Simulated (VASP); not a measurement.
Data:

```
Ga2SrH2
1.0
    4.37736     0.00000     0.00000
   -2.18868     3.79090     0.00000
    0.00000     0.00000     4.72110
Sr Ga H
1 2 2
Cartesian
  0.00000   0.00000   0.00000
  0.00000   2.52727   2.18686
  2.18868   1.26363   2.53424
  0.00000   2.52727   0.50908
  2.18868   1.26363   4.21202
```

All values below come from PBE GGA, VASP's PBE PAW potentials (set 64) (plane waves; VASP). Settings: 400 eV cut-off, 4×4×3 Monkhorst-Pack mesh, first-order Methfessel-Paxton smearing of 0.10 eV, potentials Sr_sv Ga_d H.

Give the stress tensor in GPa (positive for a compressed cell).

```
1.09  0.00  0.00
0.00  1.09  0.00
0.00  0.00  1.33
```
The pressure is its mean diagonal, 1.17 GPa.

The structure comes from a computed database's Ga2SrH2 entry (P-3m1); how it stands against other phases isn't given here. The cell was not relaxed at this level. The k-mesh is coarse (spacing up to 0.44 per Å, 2π included), so the numbers may not be converged in it. The run is one of a series of settings (KPOINTS 4×4×3 Monkhorst-Pack mesh against the base run), some of them coarse on purpose.
